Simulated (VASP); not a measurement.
Output of a VASP run:

**OSZICAR**
```
       N       E                     dE             d eps       ncg     rms          rms(c)
DAV:   1     0.106155353675E+03    0.10616E+03   -0.10309E+04   568   0.127E+03
DAV:   2     0.238192609351E+01   -0.10377E+03   -0.10010E+03   686   0.258E+02
DAV:   3    -0.165178520624E+01   -0.40337E+01   -0.40280E+01   632   0.460E+01
DAV:   4    -0.167885930208E+01   -0.27074E-01   -0.27073E-01   662   0.454E+00
DAV:   5    -0.167923710352E+01   -0.37780E-03   -0.37780E-03   656   0.525E-01    0.325E+00
DAV:   6    -0.137249433197E+01    0.30674E+00   -0.63283E-01   644   0.492E+00    0.214E+00
DAV:   7    -0.135291417625E+01    0.19580E-01   -0.11806E-01   596   0.193E+00    0.126E+00
DAV:   8    -0.135287686015E+01    0.37316E-04   -0.17817E-02   596   0.110E+00    0.198E-01
DAV:   9    -0.135266774976E+01    0.20911E-03   -0.12848E-03   658   0.224E-01    0.903E-02
DAV:  10    -0.135286031209E+01   -0.19256E-03   -0.40028E-04   578   0.132E-01    0.218E-02
DAV:  11    -0.135285975112E+01    0.56097E-06   -0.10839E-05   680   0.277E-02    0.853E-03
DAV:  12    -0.135286016687E+01   -0.41576E-06   -0.23200E-06   514   0.124E-02
   1 F= -.13528602E+01 E0= -.13528602E+01  d E =-.135286E+01
```

**OUTCAR**
```
------------------------ aborting loop because EDIFF is reached ----------------------------------------
  FORCE on cell =-STRESS in cart. coord.  units (eV):
  Direction    XX          YY          ZZ          XY          YZ          ZX
  --------------------------------------------------------------------------------------
  Total       -0.0142837     -0.0142837     -0.0142837      0.0000000      0.0000000      0.0000000
  in kB       -0.4231469     -0.4231469     -0.4231469      0.0000000      0.0000000      0.0000000
  external PRESSURE =      -0.4231469 kB  Pullay stress =       0.0000000 kB
  volume of cell :       54.08
      direct lattice vectors                 reciprocal lattice vectors
     3.781699139  0.000000000  0.000000000     0.264431401  0.000000000  0.000000000
     0.000000000  3.781699139  0.000000000     0.000000000  0.264431401  0.000000000
     0.000000000  0.000000000  3.781699139     0.000000000  0.000000000  0.264431401
  FREE ENERGIE OF THE ION-ELECTRON SYSTEM (eV)
  ---------------------------------------------------
  free  energy   TOTEN  =        -1.3528601669 eV

  energy  without entropy=       -1.3528601669  energy(sigma->0) =       -1.35286017

 reached required accuracy - stopping structural energy minimisation
```
(Selected blocks of OUTCAR.)

File POSCAR:
```
TlCl
1
    3.7816991386     0.0000000000     0.0000000000
    0.0000000000     3.7816991386     0.0000000000
    0.0000000000     0.0000000000     3.7816991386
Tl Cl
1 1
Direct
  0.0000000000   0.0000000000   0.0000000000
  0.5000000000   0.5000000000   0.5000000000
```

### Question
Reconstruct the remaining input files.

### Answer
This is not unique; one that fits is the input of the run itself, vdW-DF-cx, plane waves, VASP's PBE PAW potentials (set 64).

### KPOINTS
```
Automatic mesh
0
Gamma
6 6 6
0 0 0
```

### INCAR
```
! general
SYSTEM   = TlCl
PREC     = Accurate
ENCUT    = 520
LREAL    = F
LASPH    = T

! electronic loop
EDIFF    = 1E-6
NELM     = 100
ALGO     = Normal
LMAXMIX  = 4

! smearing
ISMEAR   = 0
SIGMA    = 0.05

! functional
GGA      = CX
LUSE_VDW = T
AGGAC    = 0.0

! ions
IBRION   = 2
NSW      = 60
ISIF     = 3
EDIFFG   = -0.01

! output
LWAVE    = F
LCHARG   = F
```

POTCAR, in this order: Tl_d Cl (PBE.64 set). Program: vasp_std.

The compound is TlCl in the CsCl type structure. It was relaxed first. The start is the result of an earlier pass.
